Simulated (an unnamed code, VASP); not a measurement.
# AlN in two plane-wave programs, part 2 of 2

One calculation is typed for both programs; each brings its own data sets. How far apart do they land? Of the first pair: The structure shown is the start of the unnamed-code relaxation below; VASP solves that cell, so the two are compared at the walk's first step.

VASP 6.6.1 and the unnamed code.

So far: Set-up; the unnamed code: relaxation, PBEsol; VASP: single point, PBEsol, start cell, pair 1.

## Step 3: VASP: single point, PBEsol, start cell, pair 1 (continued)

Level of this step: PBEsol; plane waves and PAW (Al, N) (VASP).

Numbers of over 12 decimals in the logs are rounded to 6 here.

OUTCAR, selected parts (step 3):

```text
ion  position               nearest neighbor table
   1  0.333  0.667  0.000-   3 1.88   4 1.95   4 1.95   4 1.95   2 3.08   2 3.08   2 3.08   2 3.08
                             2 3.08   2 3.08
   2  0.667  0.333  0.500-   4 1.88   3 1.95   3 1.95   3 1.95   1 3.08   1 3.08   1 3.08   1 3.08
                             1 3.08   1 3.08
   3  0.333  0.667  0.382-   1 1.88   2 1.95   2 1.95   2 1.95
   4  0.667  0.333  0.882-   2 1.88   1 1.95   1 1.95   1 1.95

  LATTYP: Found a hexagonal cell.
 ALAT       =     3.2200000000
 C/A-ratio  =     1.5276267081

 Subroutine GETGRP returns: Found 12 space group operations
 (whereof  6 operations were pure point group operations)

The static configuration has the point symmetry C_3v.
 The point group associated with its full space group is C_6v.

 Found     40 irreducible k-points:

   k-points           NKPTS =     40   k-points in BZ     NKDIM =     40   number of bands    NBANDS=     14

   dimension x,y,z NGX =    24 NGY =   24 NGZ =   40
   dimension x,y,z NGXF=    48 NGYF=   48 NGZF=   80

   ENCUT  =  520.0 eV  38.22 Ry    6.18 a.u.   5.99  5.99  9.15*2*pi/ulx,y,z

   NELECT =      16.0000    total number of electrons

 k-points in reciprocal lattice and weights: Automatic mesh
   0.00000000  0.00000000  0.00000000       0.003
   0.12500000 -0.00000000  0.00000000       0.016
   0.25000000 -0.00000000  0.00000000       0.016
   0.37500000  0.00000000  0.00000000       0.016
   0.50000000 -0.00000000  0.00000000       0.008
   0.12500000  0.12500000  0.00000000       0.016
   0.25000000  0.12500000  0.00000000       0.031
   0.37500000  0.12500000  0.00000000       0.031
   0.25000000  0.25000000  0.00000000       0.016
[...]
0.25000000  0.25000000  0.50000000       0.016
   0.37500000  0.25000000  0.50000000       0.016

 average (electrostatic) potential at core
       1 -72.1347       2 -72.1347       3 -60.6055       4 -60.6055

 E-fermi :   7.4293

 k-point     1 :       0.0000    0.0000    0.0000
  band No.  band energies     occupation
    ...
      4       4.5193      2.00000
      5       4.5193      2.00000
      6       5.2962      2.00000
      7       5.2962      2.00000
      8       5.6628      2.00000
      9       9.1958      0.00000
     10      11.2237      0.00000
     11      15.7733      0.00000
     12      15.7733      0.00000
     13      15.8325      0.00000
    ...

 k-point     2 :       0.1250   -0.0000    0.0000
  band No.  band energies     occupation
    ...
      4       3.6979      2.00000
      5       4.2839      2.00000
      6       4.4819      2.00000
      7       5.2741      2.00000
      8       5.5558      2.00000
      9      10.0681      0.00000
     10      11.9434      0.00000
     11      14.7815      0.00000
     12      15.0816      0.00000
     13      16.2923      0.00000
    ...

 k-point     3 :       0.2500   -0.0000    0.0000
  band No.  band energies     occupation
    ...
      4       2.0963      2.00000
      5       3.1545      2.00000
      6       3.8333      2.00000
      7       5.1445      2.00000
      8       5.1537      2.00000
      9      11.2591      0.00000
     10      12.4356      0.00000
     11      13.3908      0.00000
     12      14.6792      0.00000
     13      16.6049      0.00000
    ...

  Total       -4.2405773     -4.2405779      0.4020635      0.0000000      0.0000000     -0.0000000
  in kB     -153.8225647   -153.8225868     14.5844369      0.0000000      0.0000000     -0.0000000
  external PRESSURE =     -97.6869049 kB  Pullay stress =       0.0000000 kB

  energy-cutoff  :      520.00
  volume of cell :       44.17
      direct lattice vectors                 reciprocal lattice vectors
     3.220000000  0.000000000  0.000000000     0.310559006  0.179301313  0.000000000
    -1.610000000  2.788602000  0.000000000     0.000000000  0.358602626  0.000000000
     0.000000000  0.000000000  4.918958000     0.000000000  0.000000000  0.203295088

 POSITION                                       TOTAL-FORCE (eV/Angst)
 -----------------------------------------------------------------------------------
     -0.00000      1.85907      0.00000        -0.000000      0.000000     -0.492190
      1.61000      0.92953      2.45948         0.000000     -0.000000     -0.492190
     -0.00000      1.85907      1.87904         0.000000      0.000000      0.492190
      1.61000      0.92953      4.33852        -0.000000      0.000000      0.492190
 -----------------------------------------------------------------------------------
    total drift:                                0.000000      0.000000     -0.001874

  FREE ENERGIE OF THE ION-ELECTRON SYSTEM (eV)
  ---------------------------------------------------
  free  energy   TOTEN  =       -31.1642014664 eV

  energy  without entropy=      -31.1642014664  energy(sigma->0) =      -31.16420147

 total charge
# of ion       s       p       d       tot
------------------------------------------
    1        0.361   0.413   0.000   0.773
    2        0.361   0.413   0.000   0.773
    3        1.215   2.584   0.000   3.798
    4        1.215   2.584   0.000   3.798
--------------------------------------------------
tot          3.150   5.993   0.000   9.143

[... 3 further parts left out ...]
```

The PAW data sets were made with PBE, which is usual practice but a small mismatch for other functionals.

## Step 4: Differences

Known differences besides the potentials themselves: fixed occupations in the unnamed code, narrow Gaussian smearing in VASP; the cutoff is 420 eV in the unnamed code and 520 eV in VASP; the unnamed code makes its cores anew for this functional, VASP keeps those of its PBE data sets. Total energies have different zeros and are not compared.

Forces (eV/Å; atoms numbered as in POSCAR):

| atom | unnamed code x, y, z | VASP x, y, z |
| --- | --- | --- |
| Al1 | 0.000, 0.000, -0.483 | 0.000, 0.000, -0.492 |
| Al2 | 0.000, 0.000, -0.483 | 0.000, 0.000, -0.492 |
| N3 | 0.000, 0.000, 0.483 | 0.000, 0.000, 0.492 |
| N4 | 0.000, 0.000, 0.483 | 0.000, 0.000, 0.492 |

The forces differ by 5.2 meV/Å r.m.s., which is 1.8 % of the r.m.s. force of 0.284 eV/Å (both taken over all components).

## Step 5: unnamed code: relaxation, PBEsol

This run makes the geometry at which the two programs are then compared. The cell compared in this pair holds 43.71 Å³, against 44.17 Å³ for the pair before.

The structure compared here is the end of the unnamed-code relaxation.

This is the run of step 2 again, met here at its other cell.

## Step 6: VASP: single point, PBEsol, cell relaxed in part, pair 2

The same cell, functional and mesh now go to VASP, with its own data sets.

INCAR reads:

```
SYSTEM = AlN
PREC = Accurate
ENCUT = 600
EDIFF = 1E-06
NELM = 120
ISMEAR = 0
SIGMA = 0.01
LREAL = .FALSE.
ALGO = Normal
GGA = PS
NBANDS = 14
LORBIT = 11
LWAVE = .FALSE.
LCHARG = .FALSE.
ISIF = 2
LASPH = .TRUE.
GGA_COMPAT = .FALSE.
EFERMI = MIDGAP
```

POSCAR reads:

```
AlN
1.0
    3.2200000000      0.0000000000      0.0000000000
   -1.6100000000      2.7886018002      0.0000000000
    0.0000000000      0.0000000000      4.8675371479
Al N
2 2
Direct
    0.3333333333      0.6666666667      0.9945719452
    0.6666666667      0.3333333333      0.4945719452
    0.3333333333      0.6666666667      0.3874280548
    0.6666666667      0.3333333333      0.8874280548
```

KPOINTS reads:

```
Automatic mesh
0
Gamma
8 8 6
0 0 0
```

Potentials, in the order of the species: Al and N (PBE family, release 64).

Launch:

```bash
$ mpirun -np 1 vasp_std
```

The log of the run:

```text
[banner, memory and clock lines left out]
running    1 mpi-ranks, on    1 nodes
[...]
[... a notice as in an earlier step ...]

 LDA part: xc-table for (Slater+PW92), standard interpolation
 POSCAR, INCAR and KPOINTS ok, starting setup
[...]
entering main loop
       N       E                     dE             d eps       ncg     rms          rms(c)
DAV:   1     0.513983280266E+02    0.51398E+02   -0.79460E+03  1120   0.114E+03
DAV:   2    -0.310377364393E+02   -0.82436E+02   -0.74880E+02  1580   0.222E+02
DAV:   3    -0.354290331988E+02   -0.43913E+01   -0.43674E+01  1528   0.535E+01
DAV:   4    -0.354639475169E+02   -0.34914E-01   -0.34910E-01  1252   0.537E+00
[...]
DAV:  10    -0.311904743553E+02   -0.43409E-03   -0.21651E-03  1258   0.337E-01    0.172E-01
DAV:  11    -0.311903571906E+02    0.11716E-03   -0.24821E-04  1480   0.126E-01    0.351E-02
DAV:  12    -0.311903572442E+02   -0.53597E-07   -0.90767E-06  1390   0.270E-02
   1 F= -.31190357E+02 E0= -.31190357E+02  d E =0.000000E+00
```

From OUTCAR (step 6):

```text
  Total       -3.6927320     -3.6927320     -0.0461049      0.0000000      0.0000000     -0.0000000
  in kB     -135.3651036   -135.3651036     -1.6900762      0.0000000      0.0000000     -0.0000000
  external PRESSURE =     -90.8067612 kB  Pullay stress =       0.0000000 kB

 POSITION                                       TOTAL-FORCE (eV/Angst)
 -----------------------------------------------------------------------------------
     -0.00000      1.85907      4.84112         0.000000      0.000000     -0.004430
      1.61000      0.92953      2.40735        -0.000000      0.000000     -0.004430
     -0.00000      1.85907      1.88582        -0.000000     -0.000000      0.004430
      1.61000      0.92953      4.31959         0.000000      0.000000      0.004430
 -----------------------------------------------------------------------------------
    total drift:                               -0.000000      0.000000     -0.000848

  FREE ENERGIE OF THE ION-ELECTRON SYSTEM (eV)
  ---------------------------------------------------
  free  energy   TOTEN  =       -31.1903572442 eV

  energy  without entropy=      -31.1903572442  energy(sigma->0) =      -31.19035724

[... 1 part as in an earlier step ...]

[... 2 further parts left out ...]
[key lines of the parts left out:]
E-fermi :   7.6752
```

The run ends at a pressure of -9.08 GPa, with forces up to 0.0044 eV/Å.

## Step 7: Side by side

What differs besides the data sets and the points named for the pairs above, as far as they apply: the cutoff is 420 eV in the unnamed code and 600 eV in VASP; the unnamed code's pressure holds a Pulay correction, VASP's none. Total energies have different zeros and are not compared.

Compared:

| quantity | unnamed code | VASP | difference |
| --- | --- | --- | --- |
| pressure (GPa) | -8.82 | -9.08 | +0.26 |
| gap on the k mesh (eV) | 3.414 | 3.426 | -0.012 |

The largest component of a force difference here is 4 meV/Å. A gap on the mesh is an upper bound, since the band edges may lie between its points.

## Step 8: Results

```json
{
 "r.m.s. force difference (single point, PBEsol, start cell, pair 1)": "1.8 % of the r.m.s. force",
 "difference in gap on the k mesh (single point, PBEsol, cell relaxed in part, pair 2)": "-0.012 eV"
}
```

What this shows: The r.m.s. force difference is 1.8 % of the r.m.s. force (single point, PBEsol, start cell, pair 1), within the 3 % picked in this series as the mark of a large difference. How closely two codes agree says nothing of how well the functional describes the real material.

[Lines on the potential files, build, host, timing and source positions are cut from VASP's logs without a mark.]

[Logs are printed without paths, hosts, clocks, repeated set-up lines and the standing remarks that a program may print on its own settings, such as how far it seeks lower states.]

[Hosts, paths, dates, database ids (printed as entryN), source tags and the programs' standing remarks are cut or masked in the printed files.]

[VASP runs that did not converge can be left out without a line of their own.]
